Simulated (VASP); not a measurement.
# Ba3PbO (Pm-3m) in VASP: relaxation of cell and atoms with PBEsol

Aim: the relaxation of cell and atoms of Ba3PbO with PBEsol.

Everything below comes from runs of VASP 6.6.1. Logs are shortened: lines on timing, memory, paths and dates and some standing lists are left out, and cuts for length are marked.

## 1. The cell of the first run

The structure is cubic, space group Pm-3m (No. 221). Conventional cell: a = 5.460 Å, b = 5.460 Å, c = 5.460 Å, α = 90.00°, β = 90.00°, γ = 90.00°. Pb (site symmetry m-3m) has 12 Ba at 3.86 Å and 8 O at 4.73 Å within 5.1 Å. Within 3.6 Å of O (site symmetry m-3m) lie 6 Ba at 2.73 Å. Ba (site symmetry 4/mmm) has 2 O at 2.73 Å within 3.6 Å.

## 2. Relaxation of cell and atoms, PBEsol

INCAR reads:

```
PREC = Accurate
ENCUT = 600
EDIFF = 1E-7
ISMEAR = -1
SIGMA = 0.05
LREAL = F
LASPH = T
NELM = 100
ALGO = Normal
ISIF = 3
LWAVE = F
LCHARG = F
GGA = PS
IBRION = 2
NSW = 60
EDIFFG = -0.02
```

KPOINTS reads:

```
Automatic mesh
0
Gamma
  4 4 4
```

POSCAR reads:

```
Ba3PbO
1.0
    5.4600000000      0.0000000000      0.0000000000
    0.0000000000      5.4600000000      0.0000000000
    0.0000000000      0.0000000000      5.4600000000
Pb O Ba
1 1 3
Direct
    0.0000000000      0.0000000000      0.0000000000
    0.5000000000      0.5000000000      0.5000000000
    0.5000000000      0.5000000000      0.0000000000
    0.0000000000      0.5000000000      0.5000000000
    0.5000000000      0.0000000000      0.5000000000
```

Potentials or basis: VASP PAW PBE potentials, release 64 (Pb_d, O, Ba_sv).

Command:

```sh
> cat potpaw_PBE.64/Pb_d/POTCAR potpaw_PBE.64/O/POTCAR potpaw_PBE.64/Ba_sv/POTCAR > POTCAR
> mpirun -np 1 vasp_std > vasp.out
```

OUTCAR:

```text
PREC = Accurate
   ENCUT = 600
   EDIFF = 1E-7
   ISMEAR = -1
   LREAL = F
   LASPH = T
   NELM = 100
   ISIF = 3
   GGA = PS
   IBRION = 2
   NSW = 60
   EDIFFG = -0.02

 ion  position               nearest neighbor table
   1  0.000  0.000  0.000-   3 3.86   4 3.86   5 3.86   4 3.86   5 3.86   3 3.86   4 3.86   4 3.86
                             3 3.86   5 3.86   5 3.86   3 3.86
   2  0.500  0.500  0.500-   3 2.73   4 2.73   5 2.73   3 2.73   5 2.73   4 2.73
   3  0.500  0.500  0.000-   2 2.73   2 2.73   4 3.86   5 3.86   1 3.86   4 3.86   5 3.86   1 3.86
                             5 3.86   5 3.86   1 3.86   4 3.86   4 3.86   1 3.86
   4  0.000  0.500  0.500-   2 2.73   2 2.73   3 3.86   5 3.86   1 3.86   3 3.86   1 3.86   5 3.86
                             1 3.86   1 3.86   3 3.86   5 3.86   3 3.86   5 3.86
   5  0.500  0.000  0.500-   2 2.73   2 2.73   3 3.86   4 3.86   1 3.86   3 3.86   1 3.86   3 3.86
                             4 3.86   3 3.86   1 3.86   4 3.86   1 3.86   4 3.86

  LATTYP: Found a simple cubic cell.
 ALAT       =     5.4600000000

  Lattice vectors:

 A1 = (   5.4600000000,   0.0000000000,   0.0000000000)
 A2 = (   0.0000000000,   5.4600000000,   0.0000000000)
 A3 = (   0.0000000000,   0.0000000000,   5.4600000000)

Analysis of symmetry for initial positions (statically):
=====================================================================
 Subroutine PRICEL returns:
 Original cell was already a primitive cell.

 Routine SETGRP: Setting up the symmetry group for a
 simple cubic supercell.

 Subroutine GETGRP returns: Found 48 space group operations
 (whereof 48 operations were pure point group operations)
 out of a pool of 48 trial point group operations.

The static configuration has the point symmetry O_h .

Analysis of symmetry for dynamics (positions and initial velocities):
=====================================================================
 Subroutine PRICEL returns:
 Original cell was already a primitive cell.

 Routine SETGRP: Setting up the symmetry group for a
 simple cubic supercell.

 Subroutine GETGRP returns: Found 48 space group operations
 (whereof 48 operations were pure point group operations)
 out of a pool of 48 trial point group operations.

The dynamic configuration has the point symmetry O_h .

 Subroutine INISYM returns: Found 48 space group operations
 (whereof 48 operations are pure point group operations),
 and found     1 'primitive' translations

----------------------------------------------------------------------------------------

                                     Primitive cell

  volume of cell :     162.7713

  direct lattice vectors                    reciprocal lattice vectors
     5.460000000  0.000000000  0.000000000     0.183150183  0.000000000  0.000000000
     0.000000000  5.460000000  0.000000000     0.000000000  0.183150183  0.000000000
     0.000000000  0.000000000  5.460000000     0.000000000  0.000000000  0.183150183

  length of vectors
     5.460000000  5.460000000  5.460000000     0.183150183  0.183150183  0.183150183

  position of ions in fractional coordinates (direct lattice)
     0.000000000  0.000000000  0.000000000
     0.500000000  0.500000000  0.500000000
     0.500000000  0.500000000  0.000000000
     0.000000000  0.500000000  0.500000000
     0.500000000  0.000000000  0.500000000

  ion indices of the primitive-cell ions
   primitive index   ion index
                 1           1
                 2           2
                 3           3
                 4           4
                 5           5

[... 62 lines left out ...]
   ISIF   =      3    stress and relaxation
   ISYM   =      2    0-nonsym 1-usesym 2-fastsym
   POTIM  = 0.5000    time-step for ionic-motion
   TEBEG  =    0.0;   TEEND  =   0.0 temperature during run
   PSTRESS=    0.0 pullay stress
   NELECT =      50.0000    total number of electrons
   NUPDOWN=      -1.0000    fix difference up-down
   EMIN   =  10.00;   EMAX   =-10.00  energy-range for DOS
   EFERMI =   0.00;   METHOD = LEGACY
   ISMEAR =    -1;   SIGMA  =   0.05  broadening in eV -4-tet -1-fermi 0-gaus
   EFERMI_NEDOS =   21; number of points for ismear=-14 and -15
   IALGO  =     38    algorithm
   IMIX   =      4    mixing-type and parameters
     AMIX     =   0.40;   BMIX     =  1.00
     AMIX_MAG =   1.60;   BMIX_MAG =  1.00
  volume/ion in A,a.u.               =      32.55       219.69
  Fermi-wavevector in a.u.,A,eV,Ry     =   1.104601  2.087394 16.601065  1.220144
  Thomas-Fermi vector in A             =   2.241076
   LORBIT       =      0    0 simple, 1 ext, 2 COOP (PROOUT), +10 PAW based schemes
   GGA     = PS    functional components
   LHFCALC =     F    Hartree Fock is set to
   AEXX    =    0.0000 exact exchange contribution
   IVDW    =     0    specifies the selected vdW correction
   LEPSILON=     F    determine dielectric tensor
   LRPA    =     F    only Hartree local field effects (RPA)
 conjugate gradient relaxation of ions
 non-spin polarized calculation
  energy-cutoff  :      600.00
  volume of cell :      162.77
 maximum number of plane-waves:      5520
 NGX is ok and might be reduce to    48
   NGX = 21   NGY = 21   NGZ = 21

--------------------------------------- Ionic step        1  -------------------------------------------

 number of electron      49.9999996 magnetization

 Free energy of the ion-electron system (eV)
  ---------------------------------------------------
  ext. energy  EPLUGINS =         0.00000000
  ---------------------------------------------------
  free energy    TOTEN  =       -22.63704189 eV

  energy without entropy =      -22.63226650  energy(sigma->0) =      -22.63465419

------------------------ aborting loop because EDIFF is reached ----------------------------------------

  FORCE on cell =-STRESS in cart. coord.  units (eV):
  Direction    XX          YY          ZZ          XY          YZ          ZX
  --------------------------------------------------------------------------------------
  -------------------------------------------------------------------------------------
  Total       -0.2305210     -0.2305210     -0.2305210      0.0000000      0.0000000     -0.0000000
  in kB       -2.2690455     -2.2690455     -2.2690455      0.0000000      0.0000000     -0.0000000
  external PRESSURE =      -2.2690455 kB  Pullay stress =       0.0000000 kB

 VOLUME and BASIS-vectors are now :
 -----------------------------------------------------------------------------
  energy-cutoff  :      600.00
  volume of cell :      162.77
      direct lattice vectors                 reciprocal lattice vectors
     5.460000000  0.000000000  0.000000000     0.183150183  0.000000000  0.000000000
     0.000000000  5.460000000  0.000000000     0.000000000  0.183150183  0.000000000
     0.000000000  0.000000000  5.460000000     0.000000000  0.000000000  0.183150183

 POSITION                                       TOTAL-FORCE (eV/Angst)
 -----------------------------------------------------------------------------------
      0.00000      0.00000      0.00000         0.000000      0.000000      0.000000
      2.73000      2.73000      2.73000         0.000000      0.000000      0.000000
      2.73000      2.73000      0.00000         0.000000      0.000000      0.000000
      0.00000      2.73000      2.73000         0.000000      0.000000      0.000000
      2.73000      0.00000      2.73000         0.000000      0.000000      0.000000
 -----------------------------------------------------------------------------------
    total drift:                                0.000000     -0.000000     -0.000000

  FREE ENERGIE OF THE ION-ELECTRON SYSTEM (eV)
  ---------------------------------------------------
  free  energy   TOTEN  =       -22.6370418887 eV

  energy  without entropy=      -22.6322664956  energy(sigma->0) =      -22.63465419

--------------------------------------- Ionic step        2  -------------------------------------------

 number of electron      49.9999997 magnetization

 Free energy of the ion-electron system (eV)
  ---------------------------------------------------
  ext. energy  EPLUGINS =         0.00000000
  ---------------------------------------------------
  free energy    TOTEN  =       -22.63769914 eV

  energy without entropy =      -22.63273533  energy(sigma->0) =      -22.63521723

 E-fermi :   3.8095     XC(G=0):  -9.3061

 val. band max:        3.6447595891   @ k =   0.5000   0.5000   0.5000
 cond. band min:       3.8434697309   @ k =   0.0000   0.0000   0.0000
 fundamental gap:      0.1987101417
 Fermi energy:         3.8094768103

 k-point     1 :       0.0000    0.0000    0.0000
  band No.  band energies     occupation
      1     -24.6298      2.00000
      2     -24.3598      2.00000
      3     -24.3598      2.00000
      4     -13.8431      2.00000
      5     -12.0334      2.00000
      6     -12.0334      2.00000
[... 319 lines left out ...]
     29       5.9223      0.00000
     30       5.9236      0.00000

------------------------ aborting loop because EDIFF is reached ----------------------------------------

  FORCE on cell =-STRESS in cart. coord.  units (eV):
  Direction    XX          YY          ZZ          XY          YZ          ZX
  --------------------------------------------------------------------------------------
  -------------------------------------------------------------------------------------
  Total        0.0343522      0.0343522      0.0343522      0.0000000     -0.0000000      0.0000000
  in kB        0.3403993      0.3403993      0.3403993      0.0000000     -0.0000000      0.0000000
  external PRESSURE =       0.3403993 kB  Pullay stress =       0.0000000 kB

 VOLUME and BASIS-vectors are now :
 -----------------------------------------------------------------------------
  energy-cutoff  :      600.00
  volume of cell :      161.69
      direct lattice vectors                 reciprocal lattice vectors
     5.447855927  0.000000000 -0.000000000     0.183558452 -0.000000000 -0.000000000
     0.000000000  5.447855927  0.000000000    -0.000000000  0.183558452 -0.000000000
     0.000000000  0.000000000  5.447855927     0.000000000 -0.000000000  0.183558452

 POSITION                                       TOTAL-FORCE (eV/Angst)
 -----------------------------------------------------------------------------------
      0.00000      0.00000      0.00000         0.000000      0.000000      0.000000
      2.72393      2.72393      2.72393         0.000000      0.000000      0.000000
      2.72393      2.72393     -0.00000        -0.000000     -0.000000      0.000000
      0.00000      2.72393      2.72393        -0.000000     -0.000000      0.000000
      2.72393      0.00000      2.72393         0.000000     -0.000000      0.000000
 -----------------------------------------------------------------------------------
    total drift:                                0.000000     -0.000000     -0.000000

  FREE ENERGIE OF THE ION-ELECTRON SYSTEM (eV)
  ---------------------------------------------------
  free  energy   TOTEN  =       -22.6376991373 eV

  energy  without entropy=      -22.6327353325  energy(sigma->0) =      -22.63521723

 reached required accuracy - stopping structural energy minimisation
```

It took 3.3 min on 1 thread of Intel Xeon 8259CL, shared host; peak memory 0.36 GiB.

What came out:

* Free energy: -22.6377 eV
* Relaxed volume: 32.34 Å³/atom
* Relaxed cell: a = 5.448 Å, b = 5.448 Å, c = 5.448 Å, α = 90.00°, β = 90.00°, γ = 90.00°
* Space group after relaxing (to 0.1 Å): Pm-3m (No. 221)
* Energy gained by relaxing: 0.1 meV/atom
* Ionic steps: 2
* Pressure after relaxing: 0.0 GPa
* Band gap on the k mesh: zero (filled and empty bands touch)

Step by step:
```csv
step,energy change (eV),largest force (eV/Å),pressure (GPa),volume (Å³)
1,0.0000,0.0000,-0.23,162.77
2,-0.0007,0.0000,0.03,161.69
```

Final structure:
```
Pb O Ba
1.0
     5.44786    0.00000    0.00000
     0.00000    5.44786    0.00000
     0.00000    0.00000    5.44786
Pb O Ba
1 1 3
Direct
  0.00000 0.00000 0.00000
  0.50000 0.50000 0.50000
  0.50000 0.50000 0.00000
  0.00000 0.50000 0.50000
  0.50000 0.00000 0.50000
```

Caveat: the PAW data sets were made with another functional, which shifts forces and pressure a little; spin-orbit coupling is left out, which moves the levels of the heavy elements.
